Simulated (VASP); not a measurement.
Data:

```
CELL_PARAMETERS angstrom
      0.00000     3.77767     3.77767
      3.77767     0.00000     3.77767
      3.77767     3.77767     0.00000
ATOMIC_POSITIONS crystal
  K  0.25000 0.25000 0.25000
  K  0.75000 0.75000 0.75000
  S  0.00000 0.00000 0.00000
```

Level of theory: PBE GGA with D4 dispersion, VASP's PBE PAW potentials (set 64) (plane waves; VASP). Settings: 520 eV cut-off, 5×5×5 Γ-centred mesh, Gaussian smearing of 0.050 eV, potentials K_sv S.

**Question.** Give the stress tensor in GPa (positive for a compressed cell).

**Answer.** 
```
-1.01   0.00   0.00
 0.00  -1.01   0.00
 0.00   0.00  -1.01
```
The pressure is its mean diagonal, -1.01 GPa.

The compound is K2S in the antifluorite structure. This cell is one point of a volume scan, at 1.06 of the reference volume.
